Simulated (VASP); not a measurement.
Calculation: LDA (Ceperley-Alder, Perdew-Zunger), VASP's LDA PAW potentials (set 64) (plane waves; VASP 6.6.1).

The input files of a VASP run:

POSCAR:
```
Fe3PdN
1
    3.8502300000     0.0000000000     0.0000000000
    0.0000000000     3.8502300000     0.0000000000
    0.0000000000     0.0000000000     3.8502300000
Fe Pd N
3 1 1
Direct
  0.5000000000   0.0000000000   0.5000000000
  0.0000000000   0.5000000000   0.5000000000
  0.5000000000   0.5000000000   0.0000000000
  0.0000000000   0.0000000000   0.0000000000
  0.5000000000   0.5000000000   0.5000000000
```

### KPOINTS
```
Automatic mesh
0
Gamma
6 6 6
0 0 0
```

**INCAR**
```
! general
SYSTEM =Fe3PdN
PREC   =Accurate
ENCUT  =400   ! plane-wave cut-off (eV)
LREAL  =.False.   ! projection in real space or not
LASPH  =.True.   ! aspherical one-centre terms

! electronic loop
EDIFF  =1E-6   ! SCF stop (eV)
NELM   =100
ALGO   =Normal   ! blocked Davidson
LMAXMIX=4   ! l cut-off of mixed one-centre charges

! smearing
ISMEAR =-1
SIGMA  =0.05

! spin
ISPIN  =2   ! spin-polarised

! ions
ISIF   =2

! output
LWAVE  =.False.
LCHARG =.False.
LORBIT =11   ! lm-projected
```

POTCAR, in this order: Fe Pd N (LDA.64 set). Program: vasp_std. The INCAR's line for the spin-polarised start is left out here.

At this cut-off the stress carries a Pulay error, which pulls relaxed volumes low. The run has a spin-polarised start. Other spin orders were not tried in this run.

Q: Predict the energy per atom (σ→0), cell moment, pressure, band gap (on the k-mesh).

A: 
```
Quantity                                                    Result
------------------------  ----------------------------------------
energy per atom (σ→0)                               -8782 meV/atom
cell moment                                                7.75 μB
band gap (on the k-mesh)  none (metal, semimetal or under 0.01 eV)
pressure                                                -17.94 GPa
```

### OSZICAR
```
...
DAV:  11    -0.439310679283E+02    0.78628E-02   -0.19931E-02  3522   0.221E+00    0.610E-01
DAV:  12    -0.439313301067E+02   -0.26218E-03   -0.50216E-03  3582   0.905E-01    0.356E-01
DAV:  13    -0.439310852843E+02    0.24482E-03   -0.12210E-03  3540   0.569E-01    0.920E-02
DAV:  14    -0.439310948468E+02   -0.95625E-05   -0.19102E-04  3547   0.168E-01    0.386E-02
DAV:  15    -0.439310887479E+02    0.60989E-05   -0.20292E-05  3200   0.505E-02    0.203E-02
DAV:  16    -0.439310864516E+02    0.22963E-05   -0.53120E-06  2611   0.351E-02    0.601E-03
DAV:  17    -0.439310864523E+02   -0.63619E-09   -0.12106E-06  1445   0.103E-02
   1 F= -.43931086E+02 E0= -.43908388E+02  d E =-.453970E-01  mag=     7.7547
```

The structure comes from a computed database's Fe3PdN entry (Pm-3m); how it stands against other phases isn't given here. The cell was not relaxed at this level. The run is one of a series of settings (GGA removed, POTCAR Fe Pd N (LDA.64 set) against the base run), some of them coarse on purpose.
